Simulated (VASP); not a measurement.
# HfAl₃₁N₃₁: zero-field splitting by spin-spin coupling

HfAl₃₁N₃₁, defect, 63 atoms in the cell. PBE, spin-spin zero-field splitting; PAW potentials Al, N, Hf_pv (PBE set).

Spin moment (muB): 2.

## Input

INCAR.step1:
```
PREC     = Accurate       # precision mode
ENCUT    = 450            # plane-wave cutoff, eV
EDIFF    = 1E-6           # SCF threshold, eV
NELM     = 200            # most SCF steps
ALGO     = Normal         # electronic algorithm
ISMEAR   = 0              # smearing method
SIGMA    = 0.01           # smearing width, eV
LREAL    = Auto         
LASPH    = T              # aspherical terms in the spheres
LMAXMIX  = 4              # l up to which the mixer works
LORBIT   = 11             # projections on sites
LWAVE    = T              # write WAVECAR
LCHARG   = F              # write CHGCAR
GGA      = PE             # functional
ISYM     = 0            
ISPIN    = 2              # spin polarisation
MAGMOM   = 0.0317 0.0317 0.0317 0.0317 0.0317 0.0317 0.0317 0.0317 0.0317 0.0317 0.0317 0.0317 0.0317 0.0317 0.0317 0.0317 0.0317 0.0317 0.0317 0.0317 0.0317 0.0317 0.0317 0.0317 0.0317 0.0317 0.0317 0.0317 0.0317 0.0317 0.0317 0.0317 0.0317 0.0317 0.0317 0.0317 0.0317 0.0317 0.0317 0.0317 0.0317 0.0317 0.0317 0.0317 0.0317 0.0317 0.0317 0.0317 0.0317 0.0317 0.0317 0.0317 0.0317 0.0317 0.0317 0.0317 0.0317 0.0317 0.0317 0.0317 0.0317 0.0317 0.0317 # initial moments
NBANDS   = 153            # bands
IBRION   = 2              # ionic algorithm
NSW      = 80             # ionic steps
EDIFFG   = -0.01          # ionic threshold
NUPDOWN  = 2              # fixed moment
```

INCAR.step2, as INCAR.step1 but for:
```
- LREAL = Auto
- LASPH = T
- LWAVE = T
- LCHARG = F
- ISYM = 0
- IBRION = 2
- NSW = 80
- EDIFFG = -0.01
+ LREAL = False
+ LASPH = True
+ LWAVE = False
+ LCHARG = False
+ ISYM = 3
+ LDMATRIX = True
+ PRECFOCK = Fast
```

KPOINTS:
```
k-points
0
Gamma
  1 1 1
```

POSCAR.step1:
```
HfAl31N31
1.0
    8.8000000000      0.0000000000      0.0000000000
    0.0000000000      8.8000000000      0.0000000000
    0.0000000000      0.0000000000      8.8000000000
Al N Hf
31 31 1
Direct
   -0.0003523500      0.2484179100      0.2493452000
    0.2516308900      0.0003722200      0.2508330900
    0.2508012500      0.2499891500     -0.0002327300
    0.0001354400      0.0007628400      0.5005203000
    0.0005590600      0.2501751600      0.7491250800
    0.2497027300     -0.0010698300      0.7511416600
    0.2476113100      0.2497524300      0.5027127400
   -0.0003881100      0.4987104700     -0.0000204000
    0.0014652000      0.7498176700      0.2506969900
    0.2501135800      0.4995762800      0.2535798700
    0.2500808500      0.7493895900     -0.0005568000
    0.0004324700      0.5004650200      0.5008772900
    0.0001603900      0.7483731600      0.7506044600
    0.2496489100      0.4996748900      0.7483148700
    0.2493482700      0.7491740500      0.4999585600
    0.4983483900      0.0000575600      0.0001412900
    0.4987275400      0.2492901600      0.2490255100
    0.7510313800     -0.0028730300      0.2496098600
    0.7481130400      0.2495094600      0.0009622100
    0.4992834000      0.0001572600      0.4990400300
    0.5022039600      0.2510377200      0.7512809000
    0.7484907000     -0.0012512300      0.7512270000
    0.7497791300      0.2497069100      0.5003793000
    0.4985736600      0.5008782600      0.0000208200
    0.5005445900      0.7492379400      0.2505832200
    0.7491990000      0.5010845200      0.2512836900
    0.7510362300      0.7505868900      0.0007202500
    0.4969250800      0.5009487300      0.4996885900
    0.5001078900      0.7496776100      0.7484191600
    0.7493879200      0.5007483400      0.7516106500
    0.7492921300      0.7489727600      0.5016497300
    0.1239970800      0.1273564000      0.1250575600
    0.1239961300      0.3761185700      0.3769242600
    0.3733696100      0.1267715500      0.3746802200
    0.3766890100      0.3745676500      0.1232077400
    0.1255704200      0.1260529300      0.6273817800
    0.1269586300      0.3757900500      0.8747298800
    0.3744083500      0.1246649200      0.8740557600
    0.3746880100      0.3721084900      0.6252032600
    0.1249671200      0.6279157700      0.1258622100
    0.1244543000      0.8756417400      0.3736070800
    0.3743151200      0.6228777300      0.3766321100
    0.3756742500      0.8736641100      0.1249312600
    0.1260792800      0.6255626200      0.6254344100
    0.3740251800      0.6242758600      0.8751081300
    0.3760457400      0.8740581100      0.6237256800
    0.6263000300      0.1239428300      0.1262240500
    0.6252762000      0.3760011900      0.3769822500
    0.8757825700      0.1258818500      0.3739570100
    0.8742100200      0.3757317600      0.1267434800
    0.6265819300      0.1276325700      0.6253532800
    0.6252304400      0.3761434100      0.8750214900
    0.8749290100      0.1238098100      0.8761263900
    0.8737818200      0.3755821100      0.6233873000
    0.6262458400      0.6238309000      0.1259585000
    0.6231939400      0.8745002100      0.3763390300
    0.8740848300      0.6250763500      0.3744563300
    0.8723756500      0.8753500700      0.1254912000
    0.6237411700      0.6256519200      0.6240958000
    0.6238597800      0.8750077900      0.8742256600
    0.8776050400      0.6232330400      0.8758391400
    0.8761237600      0.8727508300      0.6230312700
    0.0006390800     -0.0005471700      0.0004358700
```

Commands (each step's output is kept before the next begins):
```
cat potpaw_PBE.64/Al/POTCAR potpaw_PBE.64/N/POTCAR potpaw_PBE.64/Hf_pv/POTCAR > POTCAR
cp INCAR.step1 INCAR
cp POSCAR.step1 POSCAR
mpirun -np 4 vasp_gam > vasp.out
cp CONTCAR POSCAR
rm WAVECAR CHG
cp INCAR.step2 INCAR
mpirun -np 4 vasp_gam > vasp.out
```

## Result

- D (MHz): 872
- D (cm^-1): 0.029
- E (MHz): 104

Limits: The spin-orbit part of D isn't included; other total spins weren't compared; the defect repeats every 8.8 Å, so neighbours still act on it.

VASP 6.6.1 took 1448 s on 4 cores (Intel Xeon Platinum 8259CL @ 2.50GHz (Skylake/Cascade Lake)), a shared host.
